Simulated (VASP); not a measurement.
# B5W2 with optB86b-vdW: from relaxation to properties, part 4 of 5

What structure does B5W2 take at this level, and what are its properties? The start is a cell from a database of measured crystal structures.

VASP 6.6.1; optB86b-vdW; plane waves and PAW (B, W).

Still holding for the runs below: This run has no spin polarisation. Its electron count is odd, so without a moment it is a metal by construction.

So far. Step 5 (Bands along the symmetry lines (optB86b-vdW)): There is no gap at this level. Step 6 (Total and projected DOS (optB86b-vdW)): The finer mesh and the other smearing move the Fermi level by +0.02 eV from the 10×10×10 run, a small shift, which tests the Fermi level alone. Of the states within 0.3 eV of the Fermi level, the largest shares in the PAW spheres are W d 58 %, B p 15 % and B s 6 %. The rest lies in smaller channels or between the spheres.

## (7) Volume scan with optB86b-vdW

An equation of state needs energies on both sides of the minimum, all on one mesh and cutoff.

Contents of INCAR:

```
SYSTEM = B5W2
PREC = Accurate
ENCUT = 420
EDIFF = 1E-06
NELM = 100
ISMEAR = 0
SIGMA = 0.05
LREAL = .FALSE.
ALGO = Normal
GGA = MK
AGGAC = 0
LUSE_VDW = .TRUE.
PARAM1 = 0.1234
PARAM2 = 1
LASPH = .TRUE.
NBANDS = 20
LORBIT = 11
LWAVE = .FALSE.
LCHARG = .FALSE.
KPAR = 4
ISIF = 2
```

Contents of POSCAR:

```
B5W2
1.0
    3.0271870429      0.0000000000      0.0000000000
   -1.5135935214     -2.6216208811      0.0000000000
    0.0000000000      1.7477472540     -6.9903908625
B W
5 2
Direct
    0.8143021977      0.6286043954      0.4429065931
    0.1856978023      0.3713956046      0.5570934069
    0.6688229444      0.3376458888      0.0064688333
    0.3311770556      0.6623541112      0.9935311667
    0.5000000000      0.0000000000      0.5000000000
    0.9233060519      0.8466121039      0.7699181558
    0.0766939481      0.1533878961      0.2300818442
```

Contents of KPOINTS:

```
Automatic mesh
0
Gamma
10 10 10
0 0 0
```

PAW data sets: B and W (PBE family, release 64).

Run with:

```console
mpirun -np 4 vasp_std
```

The program printed:

```text
[... set-up lines as in an earlier step ...]
 entering main loop
       N       E                     dE             d eps       ncg     rms          rms(c)
DAV:   1     0.730986788399E+02    0.73099E+02   -0.11088E+04  4640   0.103E+03
DAV:   2    -0.493915806892E+02   -0.12249E+03   -0.11726E+03  5572   0.264E+02
DAV:   3    -0.577955245246E+02   -0.84039E+01   -0.79966E+01  6872   0.535E+01
DAV:   4    -0.579500773617E+02   -0.15455E+00   -0.15241E+00  6500   0.613E+00
DAV:   5    -0.579526103572E+02   -0.25330E-02   -0.25267E-02  6520   0.709E-01    0.487E+01
DAV:   6    -0.510269089398E+02    0.69257E+01   -0.54502E+01  6472   0.329E+01    0.147E+01
DAV:   7    -0.505468938665E+02    0.48002E+00   -0.70448E+00  6172   0.174E+01    0.125E+01
DAV:   8    -0.503351428029E+02    0.21175E+00   -0.11254E+00  6260   0.636E+00    0.395E+00
DAV:   9    -0.503384216406E+02   -0.32788E-02   -0.75150E-02  5904   0.186E+00    0.217E-01
DAV:  10    -0.503377670399E+02    0.65460E-03   -0.30031E-03  5884   0.345E-01    0.943E-02
DAV:  11    -0.503377127686E+02    0.54271E-04   -0.34786E-04  6304   0.116E-01    0.293E-02
DAV:  12    -0.503377049322E+02    0.78364E-05   -0.21193E-05  6364   0.323E-02    0.122E-02
DAV:  13    -0.503377034725E+02    0.14597E-05   -0.24160E-06  3956   0.931E-03    0.305E-03
DAV:  14    -0.503377035469E+02   -0.74378E-07   -0.30688E-07  3468   0.402E-03
   1 F= -.50337704E+02 E0= -.50336551E+02  d E =-.230577E-02
```

Run time: 28 s. Hardware: 4 MPI ranks of Intel Xeon 6975P-C (Granite Rapids), shared host; peak memory 1.4 GiB.

Parts of OUTCAR (step 7):

```text
   ENCUT  =  420.0 eV  30.87 Ry    5.56 a.u.   5.06  5.06 12.04*2*pi/ulx,y,z

   NELECT =      27.0000    total number of electrons

 E-fermi :  10.7933

 k-point     1 :       0.0000    0.0000    0.0000
  band No.  band energies     occupation
    ...
     12       8.6155      2.00000
     13       8.6155      2.00000
     14       8.6435      2.00000
     15      10.0893      2.00000
     16      10.0893      2.00000
     17      11.3820      0.00000
     18      11.3820      0.00000
     19      12.9888      0.00000
     20      13.3564      0.00000

Total vdW correction in eV:      1.8362548

  Total        7.8102806      7.8102806      7.9363219     -0.0000000      0.0000000     -0.0000000
  in kB      225.5623525    225.5623525    229.2024500     -0.0000000      0.0000000     -0.0000000
  external PRESSURE =     226.7757183 kB  Pullay stress =       0.0000000 kB

 POSITION                                       TOTAL-FORCE (eV/Angst)
 -----------------------------------------------------------------------------------
      1.51359     -0.87387     -3.09609         0.000000     -0.000000     -0.005768
      0.00000     -0.00000     -3.89430        -0.000000      0.000000      0.005768
      1.51359     -0.87387     -0.04522        -0.000000      0.000000      0.015468
      0.00000     -0.00000     -6.94517         0.000000     -0.000000     -0.015468
      1.51359      0.87387     -3.49520         0.000000      0.000000      0.000000
      1.51359     -0.87387     -5.38203         0.000000     -0.000000     -0.117029
      0.00000      0.00000     -1.60836        -0.000000      0.000000      0.117029
 -----------------------------------------------------------------------------------
    total drift:                               -0.000000     -0.000000     -0.000000

  FREE ENERGIE OF THE ION-ELECTRON SYSTEM (eV)
  ---------------------------------------------------
  free  energy   TOTEN  =       -50.3377035469 eV

  energy  without entropy=      -50.3353977790  energy(sigma->0) =      -50.33655066

Total vdW correction in eV:      1.8362585

[... 3 parts as in an earlier step ...]

[... 13 further parts left out ...]
```

The scan keeps the cell's shape and the fractional positions fixed.

Numbers from this step:

```yaml
bands: 20
irreducible_k_points: 116
free_energy_toten: -50.3377 eV
energy_at_zero_smearing: -50.3366 eV
fermi_energy: 10.79 eV
pressure: 22.68 GPa
```

Force by atom:

| atom | x (eV/Å) | y (eV/Å) | z (eV/Å) | size |
| --- | --- | --- | --- | --- |
| B1 | 0.000 | 0.000 | -0.006 | 0.006 |
| B2 | 0.000 | 0.000 | 0.006 | 0.006 |
| B3 | 0.000 | 0.000 | 0.015 | 0.015 |
| B4 | 0.000 | 0.000 | -0.015 | 0.015 |
| B5 | 0.000 | 0.000 | 0.000 | 0.000 |
| W6 | 0.000 | 0.000 | -0.117 | 0.117 |
| W7 | 0.000 | 0.000 | 0.117 | 0.117 |

The pressure here is 22.68 GPa.

## (8) Volume scan with optB86b-vdW (run 2)

INCAR is that of step 7.

Edit POSCAR of step 7 so:

```diff
@@ -2,5 +2,5 @@
 1.0
-    3.0271870429      0.0000000000      0.0000000000
-   -1.5135935214     -2.6216208811      0.0000000000
-    0.0000000000      1.7477472540     -6.9903908625
+    3.0485059639      0.0000000000      0.0000000000
+   -1.5242529819     -2.6400836083      0.0000000000
+    0.0000000000      1.7600557388     -7.0396205892
 B W
```

KPOINTS is that of step 7.

Run with:

```console
mpirun -np 4 vasp_std
```

The program printed:

```text
[... set-up lines as in an earlier step ...]
 entering main loop
       N       E                     dE             d eps       ncg     rms          rms(c)
DAV:   1     0.708507065928E+02    0.70851E+02   -0.11036E+04  4640   0.103E+03
DAV:   2    -0.498884718936E+02   -0.12074E+03   -0.11579E+03  5568   0.259E+02
DAV:   3    -0.578459326743E+02   -0.79575E+01   -0.76242E+01  6936   0.528E+01
DAV:   4    -0.579953246036E+02   -0.14939E+00   -0.14792E+00  6496   0.600E+00
DAV:   5    -0.579980058434E+02   -0.26812E-02   -0.26729E-02  6484   0.711E-01    0.468E+01
DAV:   6    -0.511744368121E+02    0.68236E+01   -0.55580E+01  6504   0.328E+01    0.138E+01
DAV:   7    -0.506682720980E+02    0.50616E+00   -0.71386E+00  6236   0.173E+01    0.122E+01
DAV:   8    -0.504714205111E+02    0.19685E+00   -0.10876E+00  6284   0.621E+00    0.382E+00
DAV:   9    -0.504744455353E+02   -0.30250E-02   -0.70473E-02  5960   0.181E+00    0.211E-01
DAV:  10    -0.504738287416E+02    0.61679E-03   -0.27651E-03  5972   0.323E-01    0.940E-02
DAV:  11    -0.504737828173E+02    0.45924E-04   -0.33660E-04  6320   0.114E-01    0.284E-02
DAV:  12    -0.504737754936E+02    0.73237E-05   -0.20398E-05  6416   0.313E-02    0.122E-02
DAV:  13    -0.504737741022E+02    0.13914E-05   -0.20987E-06  3692   0.862E-03    0.307E-03
DAV:  14    -0.504737741891E+02   -0.86881E-07   -0.32987E-07  3488   0.393E-03
   1 F= -.50473774E+02 E0= -.50472587E+02  d E =-.237499E-02
```

The job ended after 32 s (4 MPI ranks; peak memory 1.4 GiB).

From OUTCAR (step 8):

```text
   ENCUT  =  420.0 eV  30.87 Ry    5.56 a.u.   5.09  5.09 12.13*2*pi/ulx,y,z

   NELECT =      27.0000    total number of electrons

 E-fermi :  10.5167

 k-point     1 :       0.0000    0.0000    0.0000
  band No.  band energies     occupation
    ...
     12       8.4043      2.00000
     13       8.4043      2.00000
     14       8.4218      2.00000
     15       9.8448      2.00000
     16       9.8448      2.00000
     17      11.1078      0.00000
     18      11.1078      0.00000
     19      12.6849      0.00000
     20      13.0250      0.00000

Total vdW correction in eV:      1.8739680

  Total        5.0610815      5.0610815      5.0994607     -0.0000000      0.0000000     -0.0000000
  in kB      143.1198700    143.1198700    144.2051760     -0.0000000      0.0000000     -0.0000000
  external PRESSURE =     143.4816387 kB  Pullay stress =       0.0000000 kB

 POSITION                                       TOTAL-FORCE (eV/Angst)
 -----------------------------------------------------------------------------------
      1.52425     -0.88003     -3.11789        -0.000000      0.000000      0.000733
      0.00000     -0.00000     -3.92173         0.000000     -0.000000     -0.000733
      1.52425     -0.88003     -0.04554        -0.000000      0.000000      0.006868
      0.00000     -0.00000     -6.99408         0.000000     -0.000000     -0.006868
      1.52425      0.88003     -3.51981         0.000000      0.000000      0.000000
      1.52425     -0.88003     -5.41993         0.000000     -0.000000     -0.074414
      0.00000      0.00000     -1.61969        -0.000000      0.000000      0.074414
 -----------------------------------------------------------------------------------
    total drift:                               -0.000000     -0.000000     -0.000000

  FREE ENERGIE OF THE ION-ELECTRON SYSTEM (eV)
  ---------------------------------------------------
  free  energy   TOTEN  =       -50.4737741891 eV

  energy  without entropy=      -50.4713991968  energy(sigma->0) =      -50.47258669

Total vdW correction in eV:      1.8739730

[... 2 parts as in an earlier step ...]

[... 14 further parts left out ...]
```

This step gave:

```yaml
free_energy_toten: -50.4738 eV
energy_at_zero_smearing: -50.4726 eV
fermi_energy: 10.52 eV
pressure: 14.35 GPa
```

Force by atom:

| atom | x (eV/Å) | y (eV/Å) | z (eV/Å) | size |
| --- | --- | --- | --- | --- |
| B1 | 0.0000 | 0.0000 | 0.0007 | 0.0007 |
| B2 | 0.0000 | 0.0000 | -0.0007 | 0.0007 |
| B3 | 0.0000 | 0.0000 | 0.0069 | 0.0069 |
| B4 | 0.0000 | 0.0000 | -0.0069 | 0.0069 |
| B5 | 0.0000 | 0.0000 | 0.0000 | 0.0000 |
| W6 | 0.0000 | 0.0000 | -0.0744 | 0.0744 |
| W7 | 0.0000 | 0.0000 | 0.0744 | 0.0744 |

The pressure falls from 22.68 to 14.35 GPa.

The run ends at a pressure of 14.35 GPa, with forces up to 0.074 eV/Å.

## (9) Volume scan with optB86b-vdW (run 3)

INCAR is that of step 8.

Edit POSCAR of step 8 so:

```diff
@@ -2,5 +2,5 @@
 1.0
-    3.0485059639      0.0000000000      0.0000000000
-   -1.5242529819     -2.6400836083      0.0000000000
-    0.0000000000      1.7600557388     -7.0396205892
+    3.0695308073      0.0000000000      0.0000000000
+   -1.5347654036     -2.6582916568      0.0000000000
+    0.0000000000      1.7721944378     -7.0881712309
 B W
```

KPOINTS is that of step 8.

Run with:

```console
mpirun -np 4 vasp_std
```

The program printed:

```text
[... set-up lines as in an earlier step ...]
 entering main loop
       N       E                     dE             d eps       ncg     rms          rms(c)
DAV:   1     0.697659959407E+02    0.69766E+02   -0.11027E+04  4640   0.103E+03
DAV:   2    -0.495242898551E+02   -0.11929E+03   -0.11407E+03  5568   0.257E+02
DAV:   3    -0.578274876335E+02   -0.83032E+01   -0.79762E+01  6920   0.532E+01
DAV:   4    -0.579894933226E+02   -0.16201E+00   -0.15947E+00  6500   0.624E+00
[...]
DAV:  12    -0.505515599978E+02    0.76726E-05   -0.22516E-05  6464   0.321E-02    0.109E-02
DAV:  13    -0.505515586680E+02    0.13299E-05   -0.23432E-06  3716   0.899E-03    0.293E-03
DAV:  14    -0.505515587639E+02   -0.95967E-07   -0.35398E-07  3484   0.391E-03
   1 F= -.50551559E+02 E0= -.50550374E+02  d E =-.237026E-02
```

Run time: 38 s. Hardware: 4 MPI ranks; peak memory 1.7 GiB.

Parts of OUTCAR (step 9):

```text
  Total        2.4794556      2.4794556      2.4473734     -0.0000000      0.0000000     -0.0000000
  in kB       68.6843972     68.6843972     67.7956762     -0.0000000      0.0000000     -0.0000000
  external PRESSURE =      68.3881569 kB  Pullay stress =       0.0000000 kB

 POSITION                                       TOTAL-FORCE (eV/Angst)
 -----------------------------------------------------------------------------------
      1.53477     -0.88610     -3.13940        -0.000000      0.000000      0.005406
      0.00000     -0.00000     -3.94877         0.000000     -0.000000     -0.005406
      1.53477     -0.88610     -0.04585         0.000000     -0.000000     -0.001480
      0.00000     -0.00000     -7.04232        -0.000000      0.000000      0.001480
      1.53477      0.88610     -3.54409         0.000000     -0.000000      0.000000
      1.53477     -0.88610     -5.45731         0.000000     -0.000000     -0.035961
      0.00000      0.00000     -1.63086        -0.000000      0.000000      0.035961
 -----------------------------------------------------------------------------------
    total drift:                                0.000000      0.000000     -0.000000

  FREE ENERGIE OF THE ION-ELECTRON SYSTEM (eV)
  ---------------------------------------------------
  free  energy   TOTEN  =       -50.5515587639 eV

  energy  without entropy=      -50.5491885016  energy(sigma->0) =      -50.55037363

[... 1 part as in an earlier step ...]

[... 2 further parts left out ...]
[key lines of the parts left out:]
E-fermi :  10.2478
```

The pressure falls from 14.35 to 6.84 GPa.

The run ends at a pressure of 6.84 GPa, with forces up to 0.036 eV/Å.

## (10) Volume scan with optB86b-vdW (run 4)

INCAR is that of step 9.

Edit POSCAR of step 9 so:

```diff
@@ -2,5 +2,5 @@
 1.0
-    3.0695308073      0.0000000000      0.0000000000
-   -1.5347654036     -2.6582916568      0.0000000000
-    0.0000000000      1.7721944378     -7.0881712309
+    3.0902715095      0.0000000000      0.0000000000
+   -1.5451357547     -2.6762536318      0.0000000000
+    0.0000000000      1.7841690878     -7.1360657326
 B W
```

KPOINTS is that of step 9.

Run with:

```console
mpirun -np 4 vasp_std
```

The program printed:

```text
[... set-up lines as in an earlier step ...]
 entering main loop
       N       E                     dE             d eps       ncg     rms          rms(c)
[... 14 cycles as in an earlier step ...]
   1 F= -.50576773E+02 E0= -.50575619E+02  d E =-.230864E-02
```

Wall time 39 s (4 MPI ranks); peak memory 1.7 GiB; 2.5 min of CPU time.

Parts of OUTCAR (step 10):

```text
[... 6 parts as in an earlier step ...]

[... 1 further part left out ...]
[key lines of the parts left out:]
E-fermi :   9.9858
```

The pressure falls from 6.84 to 0.06 GPa.

The run ends at a pressure of 0.06 GPa, with forces up to 0.0099 eV/Å.

## (11) Volume scan with optB86b-vdW (run 5)

INCAR is that of step 10.

Edit POSCAR of step 10 so:

```diff
@@ -2,5 +2,5 @@
 1.0
-    3.0902715095      0.0000000000      0.0000000000
-   -1.5451357547     -2.6762536318      0.0000000000
-    0.0000000000      1.7841690878     -7.1360657326
+    3.1107374802      0.0000000000      0.0000000000
+   -1.5553687400     -2.6939776823      0.0000000000
+    0.0000000000      1.7959851215     -7.1833258233
 B W
```

KPOINTS is that of step 10.

Run with:

```console
mpirun -np 4 vasp_std
```

The program printed:

```text
[... set-up lines as in an earlier step ...]
 entering main loop
       N       E                     dE             d eps       ncg     rms          rms(c)
DAV:   1     0.647820471580E+02    0.64782E+02   -0.10908E+04  4640   0.102E+03
DAV:   2    -0.495849372267E+02   -0.11437E+03   -0.10934E+03  5604   0.249E+02
DAV:   3    -0.576916906210E+02   -0.81068E+01   -0.77934E+01  6928   0.518E+01
DAV:   4    -0.578426503670E+02   -0.15096E+00   -0.14947E+00  6520   0.613E+00
[...]
DAV:  12    -0.505545266701E+02    0.75784E-05   -0.24578E-05  6448   0.327E-02    0.875E-03
DAV:  13    -0.505545255827E+02    0.10875E-05   -0.26307E-06  3872   0.930E-03    0.223E-03
DAV:  14    -0.505545256745E+02   -0.91774E-07   -0.32371E-07  3468   0.391E-03
   1 F= -.50554526E+02 E0= -.50553390E+02  d E =-.227075E-02
```

It took 45 s on 4 MPI ranks; peak memory 1.7 GiB; 2.9 min of CPU time.

Parts of OUTCAR (step 11):

```text
  Total       -2.2324789     -2.2324789     -2.3609377      0.0000000     -0.0000000      0.0000000
  in kB      -59.4175900    -59.4175900    -62.8365297      0.0000000     -0.0000000      0.0000000
  external PRESSURE =     -60.5572366 kB  Pullay stress =       0.0000000 kB

 POSITION                                       TOTAL-FORCE (eV/Angst)
 -----------------------------------------------------------------------------------
      1.55537     -0.89799     -3.18154        -0.000000      0.000000      0.009975
      0.00000     -0.00000     -4.00178         0.000000     -0.000000     -0.009975
      1.55537     -0.89799     -0.04647         0.000000     -0.000000     -0.018473
      0.00000     -0.00000     -7.13686        -0.000000      0.000000      0.018473
      1.55537      0.89799     -3.59166        -0.000000     -0.000000     -0.000000
      1.55537     -0.89799     -5.53057        -0.000000      0.000000      0.032612
      0.00000      0.00000     -1.65275         0.000000     -0.000000     -0.032612
 -----------------------------------------------------------------------------------
    total drift:                                0.000000      0.000000     -0.000000

  FREE ENERGIE OF THE ION-ELECTRON SYSTEM (eV)
  ---------------------------------------------------
  free  energy   TOTEN  =       -50.5545256745 eV

  energy  without entropy=      -50.5522549211  energy(sigma->0) =      -50.55339030

[... 1 part as in an earlier step ...]

[... 2 further parts left out ...]
[key lines of the parts left out:]
E-fermi :   9.7306
```

The pressure falls from 0.06 to -6.06 GPa, so it vanishes between these two volumes.

## (12) Volume scan with optB86b-vdW (run 6)

INCAR is that of step 11.

Edit POSCAR of step 11 so:

```diff
@@ -2,5 +2,5 @@
 1.0
-    3.1107374802      0.0000000000      0.0000000000
-   -1.5553687400     -2.6939776823      0.0000000000
-    0.0000000000      1.7959851215     -7.1833258233
+    3.1309376402      0.0000000000      0.0000000000
+   -1.5654688201     -2.7114715341      0.0000000000
+    0.0000000000      1.8076476893     -7.2299721033
 B W
```

KPOINTS is that of step 11.

Run with:

```console
mpirun -np 4 vasp_std
```

The program printed:

```text
[... set-up lines as in an earlier step ...]
 entering main loop
       N       E                     dE             d eps       ncg     rms          rms(c)
DAV:   1     0.656244660628E+02    0.65624E+02   -0.10845E+04  4640   0.102E+03
DAV:   2    -0.490367561268E+02   -0.11466E+03   -0.10955E+03  5496   0.249E+02
DAV:   3    -0.575419168182E+02   -0.85052E+01   -0.81389E+01  6992   0.528E+01
DAV:   4    -0.577099480066E+02   -0.16803E+00   -0.16550E+00  6544   0.630E+00
[...]
DAV:  12    -0.504894341027E+02    0.75110E-05   -0.26742E-05  6432   0.336E-02    0.871E-03
DAV:  13    -0.504894330272E+02    0.10755E-05   -0.29199E-06  4004   0.976E-03    0.244E-03
DAV:  14    -0.504894331204E+02   -0.93224E-07   -0.33054E-07  3480   0.406E-03
   1 F= -.50489433E+02 E0= -.50488270E+02  d E =-.232550E-02
```

The job ended after 45 s (4 MPI ranks; peak memory 1.7 GiB; 2.9 min of CPU time).

(Continued in part 5 of 5.)

[Lines on the potential files, build, host, timing and source positions are cut from VASP's logs without a mark.]

[Logs are printed without paths, hosts, clocks, repeated set-up lines and the standing remarks that a program may print on its own settings, such as how far it seeks lower states.]

[Hosts, paths, dates, database ids (printed as entryN), source tags and the programs' standing remarks are cut or masked in the printed files.]

[A measured line is paired with the nearest computed mode of its activity, which favours agreement.]

[In band tables of VASP the shares of atoms and orbitals are scaled to a sum of 1 inside the atoms' spheres.]
